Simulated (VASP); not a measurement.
Level of theory: PBEsol GGA, VASP's PBE PAW potentials (set 64) (plane waves; VASP).

A VASP calculation is set up with these files.

### KPOINTS
```
Automatic mesh
0
Gamma
2 2 1
0.5 0.5 0
```

### POSCAR
```
PbF2
4.2250050
  1.0000000000   0.0000000000   0.0000000000
 -1.0000000000   1.0000000000   0.0000000000
  0.0000000000   0.0000000000   5.7639931787
F Pb
8 4
Cartesian
  0.0000000000   0.5000000000   2.3569198667
  0.5000000000   0.0000000000   2.3569198667
  0.5000000000   0.0000000000   1.6568021993
  0.0000000000   0.5000000000   1.6568021993
  0.0000000000   0.5000000000   3.7571321457
  0.5000000000   0.0000000000   3.7571321457
  0.5000000000   0.0000000000   3.0570144782
  0.0000000000   0.5000000000   3.0570144782
  0.0000000000   0.0000000000   2.7069787005
 -0.5000000000   0.5000000000   2.0068610330
  0.0000000000   0.0000000000   4.1071909794
 -0.5000000000   0.5000000000   3.4070733120
```

### INCAR
```
ALGO = Normal
DIPOL = 0.5 0.5 0.49
EDIFF = 1E-6
ENCUT = 400
GGA = PS
IDIPOL = 3
ISIF = 2
ISMEAR = -1
LASPH = .True.
LCHARG = .False.
LDIPOL = .True.
LMAXMIX = 4
LREAL = .False.
LWAVE = .False.
NELM = 100
PREC = Accurate
SIGMA = 0.1
SYSTEM = PbF2
```

POTCAR, in this order: F Pb_d (PBE.64 set). Program: vasp_std.

The run wrote:

OUTCAR:
```
 ion  position               nearest neighbor table
   1  0.500  0.500  0.409-   9 2.58  10 2.58  10 2.58   9 2.58
   2  0.500  0.000  0.409-   9 2.58  10 2.58   9 2.58  10 2.58
   3  0.500  0.000  0.287-  10 2.58  10 2.58
   4  0.500  0.500  0.287-  10 2.58  10 2.58
   5  0.500  0.500  0.652-  11 2.58  12 2.58  12 2.58  11 2.58
   6  0.500  0.000  0.652-  11 2.58  12 2.58  11 2.58  12 2.58
   7  0.500  0.000  0.530-   9 2.58   9 2.58  12 2.58  12 2.58
   8  0.500  0.500  0.530-   9 2.58   9 2.58  12 2.58  12 2.58
   9  0.000  0.000  0.470-   7 2.58   8 2.58   7 2.58   8 2.58   2 2.58   1 2.58   1 2.58   2 2.58
  LATTYP: Found a simple tetragonal cell.
 ALAT       =     4.2250050000
 C/A-ratio  =     5.7639931787
 Subroutine PRICEL returns:
 Original cell was already a primitive cell.
 Subroutine GETGRP returns: Found  8 space group operations
The static configuration has the point symmetry C_4v.
The dynamic configuration has the point symmetry C_4v.
 Subroutine INISYM returns: Found  8 space group operations
 Subroutine IBZKPT returns following result:
 Found      2 irreducible k-points:

 Following reciprocal coordinates:
            Coordinates               Weight
  0.250000  0.250000  0.000000      4.000000
 -0.250000  0.250000  0.000000      4.000000
   k-points           NKPTS =      2   k-points in BZ     NKDIM =      2   number of bands    NBANDS=     67
   number of dos      NEDOS =    301   number of ions     NIONS =     12
   total plane-waves  NPLWV = 179200
   dimension x,y,z NGX =    28 NGY =   40 NGZ =  160
   dimension x,y,z NGXF=    56 NGYF=   80 NGZF=  320
   ions per type =               8   4
   PREC   = accura    normal or accurate (medium, high low for compatibility)
   ISTART =      0    job   : 0-new  1-cont  2-samecut
   ICHARG =      2    charge: 1-file 2-atom 10-const
   ISPIN  =      1    spin polarized calculation?
   LNONCOLLINEAR =      F non collinear calculations
   LSORBIT =      F    spin-orbit coupling
   INIWAV =      1    electr: 0-lowe 1-rand  2-diag
   ENCUT  =  400.0 eV  29.40 Ry    5.42 a.u.   6.89  9.74 39.71*2*pi/ulx,y,z
   NELM   =    100;   NELMIN=  2; NELMDL= -5     # of ELM steps
   EDIFF  = 0.1E-05   stopping-criterion for ELM
   LREAL  =      F    real-space projection
   NLSPLINE    = F    spline interpolate recip. space projectors
   LMAXMIX     =    4 max onsite mixed and CHGCAR
   VOSKOWN=      0    Vosko Wilk Nusair interpolation
   EDIFFG = 0.1E-04   stopping-criterion for IOM
   NSW    =      0    number of steps for IOM
   NBLOCK =      1;   KBLOCK =      1    inner block; outer block
   IBRION =     -1    ionic relax: 0-MD 1-quasi-New 2-CG
   NFREE  =      0    steps in history (QN), initial steepest desc. (CG)
   ISIF   =      2    stress and relaxation
   ISYM   =      2    0-nonsym 1-usesym 2-fastsym
   TEIN   =    0.0    initial temperature
   TEBEG  =    0.0;   TEEND  =   0.0 temperature during run
   SMASS  =  -3.00    Nose mass-parameter (am)
   PSTRESS=    0.0 pullay stress
   NELECT =     112.0000    total number of electrons
   EFERMI =   0.00;   METHOD = LEGACY
   ISMEAR =    -1;   SIGMA  =   0.10  broadening in eV -4-tet -1-fermi 0-gaus
   IALGO  =     38    algorithm
   LDIAG  =      T    sub-space diagonalisation (order eigenvalues)
   IMIX   =      4    mixing-type and parameters
     AMIX     =   0.40;   BMIX     =  1.00
     AMIX_MAG =   1.60;   BMIX_MAG =  1.00
     AMIN     =   0.10
   GGA     = PS    functional components
   VOSKOWN =     0    Vosko Wilk Nusair interpolation
   LHFCALC =     F    Hartree Fock is set to
   LHFONE  =     F    Hartree Fock one center treatment
   AEXX    =    0.0000 exact exchange contribution
   IVDW    =     0    specifies the selected vdW correction
   LEPSILON=     F    determine dielectric tensor
   LRPA    =     F    only Hartree local field effects (RPA)
  energy-cutoff  :      400.00
...
```

OSZICAR:
```
       N       E                     dE             d eps       ncg     rms          rms(c)
DAV:   1     0.130349618011E+04    0.13035E+04   -0.46916E+04   276   0.133E+03
DAV:   2     0.132923174857E+03   -0.11706E+04   -0.11274E+04   322   0.416E+02
DAV:   3    -0.570338985248E+02   -0.18996E+03   -0.18679E+03   336   0.206E+02
DAV:   4    -0.653890920571E+02   -0.83552E+01   -0.83105E+01   328   0.522E+01
DAV:   5    -0.657308320101E+02   -0.34174E+00   -0.34154E+00   349   0.922E+00    0.145E+01
DAV:   6    -0.769650159560E+02   -0.11234E+02   -0.27120E+01   493   0.903E+01    0.420E+01
DAV:   7    -0.618322074757E+02    0.15133E+02   -0.21074E+02   461   0.255E+01    0.839E+00
DAV:   8    -0.601052543489E+02    0.17270E+01   -0.41534E+00   341   0.765E+00    0.674E+00
DAV:   9    -0.555379927169E+02    0.45673E+01   -0.12245E+00   418   0.182E+01    0.407E+00
DAV:  10    -0.543799048963E+02    0.11581E+01   -0.11383E+00   328   0.624E+00    0.217E+00
DAV:  11    -0.543160495772E+02    0.63855E-01   -0.19174E-01   344   0.176E+00    0.181E+00
DAV:  12    -0.543115795308E+02    0.44700E-02   -0.10309E-02   368   0.390E-01    0.178E+00
DAV:  13    -0.543105387227E+02    0.10408E-02   -0.28621E-04   416   0.653E-02    0.178E+00
DAV:  14    -0.543091213439E+02    0.14174E-02   -0.28820E-04   360   0.887E-02    0.178E+00
DAV:  15    -0.549365057912E+02   -0.62738E+00   -0.42352E+00   341   0.650E+00    0.667E+00
DAV:  16    -0.546072332338E+02    0.32927E+00   -0.16534E-01   312   0.169E+00    0.544E+00
DAV:  17    -0.543722212536E+02    0.23501E+00   -0.83150E-02   352   0.104E+00    0.455E+00
DAV:  18    -0.542249339336E+02    0.14729E+00   -0.41783E-02   360   0.951E-01    0.319E+00
DAV:  19    -0.541241840880E+02    0.10075E+00   -0.89599E-02   336   0.147E+00    0.160E+00
DAV:  20    -0.541297276519E+02   -0.55436E-02   -0.45260E-01   365   0.124E+00    0.113E+00
DAV:  21    -0.541149174697E+02    0.14810E-01   -0.94424E-03   333   0.434E-01    0.526E-01
DAV:  22    -0.541113776235E+02    0.35398E-02   -0.17255E-03   343   0.213E-01    0.396E-01
DAV:  23    -0.541100871613E+02    0.12905E-02   -0.84933E-03   330   0.404E-01    0.361E-01
DAV:  24    -0.541079404761E+02    0.21467E-02   -0.18554E-03   336   0.191E-01    0.110E-01
DAV:  25    -0.541101072613E+02   -0.21668E-02   -0.10493E-02   368   0.139E-01    0.416E-01
DAV:  26    -0.541093028709E+02    0.80439E-03   -0.29862E-04   284   0.950E-02    0.319E-01
DAV:  27    -0.541083850825E+02    0.91779E-03   -0.12688E-02   410   0.120E-01    0.180E-01
DAV:  28    -0.541082035353E+02    0.18155E-03   -0.26844E-04   351   0.739E-02    0.352E-02
DAV:  29    -0.541083590059E+02   -0.15547E-03   -0.74206E-05   319   0.386E-02    0.716E-02
DAV:  30    -0.541083780748E+02   -0.19069E-04   -0.23490E-05   298   0.228E-02    0.507E-02
DAV:  31    -0.541083937156E+02   -0.15641E-04   -0.91197E-06   277   0.165E-02    0.122E-02
DAV:  32    -0.541084160502E+02   -0.22335E-04   -0.86047E-06   277   0.137E-02    0.372E-03
DAV:  33    -0.541084368461E+02   -0.20796E-04   -0.44416E-06   239   0.974E-03    0.112E-02
DAV:  34    -0.541084406494E+02   -0.38033E-05   -0.80288E-07   184   0.509E-03    0.375E-03
DAV:  35    -0.541084437768E+02   -0.31274E-05   -0.32503E-07   164   0.365E-03    0.298E-03
DAV:  36    -0.541084456065E+02   -0.18298E-05   -0.86649E-07   178   0.438E-03    0.842E-04
DAV:  37    -0.541084460033E+02   -0.39675E-06   -0.17555E-07   184   0.294E-03
   1 F= -.54108446E+02 E0= -.53978307E+02  d E =-.260278E+00
```

**OUTCAR**
```
------------------------ aborting loop because EDIFF is reached ----------------------------------------
  FORCE on cell =-STRESS in cart. coord.  units (eV):
  Direction    XX          YY          ZZ          XY          YZ          ZX
  --------------------------------------------------------------------------------------
  Total      -16.5476408    -16.5476408    -15.6273148      0.0000000      0.0000000      0.0000000
  in kB      -60.9875978    -60.9875978    -57.5956658      0.0000000      0.0000000      0.0000000
  external PRESSURE =     -59.8569538 kB  Pullay stress =       0.0000000 kB
  volume of cell :      434.72
      direct lattice vectors                 reciprocal lattice vectors
     4.225005000  0.000000000  0.000000000     0.236686110  0.236686110  0.000000000
    -4.225005000  4.225005000  0.000000000     0.000000000  0.236686110  0.000000000
     0.000000000  0.000000000 24.352900000     0.000000000  0.000000000  0.041062871
 POSITION                                       TOTAL-FORCE (eV/Angst)
 -----------------------------------------------------------------------------------
      0.00000      2.11250      9.95800        -0.000000     -0.000000      0.499062
      2.11250      0.00000      9.95800        -0.000000     -0.000000      0.499062
      2.11250      0.00000      7.00000         0.000000      0.000000      1.547360
      0.00000      2.11250      7.00000         0.000000     -0.000000      1.547360
      0.00000      2.11250     15.87390        -0.000000      0.000000      0.375851
      2.11250      0.00000     15.87390        -0.000000      0.000000      0.375851
      2.11250      0.00000     12.91590        -0.000000     -0.000000      0.515005
      0.00000      2.11250     12.91590         0.000000      0.000000      0.515005
      0.00000      0.00000     11.43700         0.000000      0.000000     -1.084268
     -2.11250      2.11250      8.47900        -0.000000      0.000000     -3.327425
      0.00000      0.00000     17.35290         0.000000      0.000000     -0.473697
     -2.11250      2.11250     14.39490         0.000000     -0.000000     -0.989166
 -----------------------------------------------------------------------------------
    total drift:                               -0.000000      0.000001      0.003269
  FREE ENERGIE OF THE ION-ELECTRON SYSTEM (eV)
  ---------------------------------------------------
  free  energy   TOTEN  =       -54.1084460033 eV

  energy  without entropy=      -53.8481680775  energy(sigma->0) =      -53.97830704
```
(Selected blocks of OUTCAR.)

At this cut-off the stress carries a Pulay error, which pulls relaxed volumes low. The cell holds a wide vacuum, so values per volume refer to the whole cell.

The cell is an unrelaxed slab of fluorite-type PbF2 with vacuum, ending in F on one face and in Pb on the other. Such a slab is polar: it comes out metallic here, unlike bulk PbF2, and its energy and forces are not those of a stable surface. The run is not spin-polarized, and its 2×2 mesh is coarse for a metallic state.
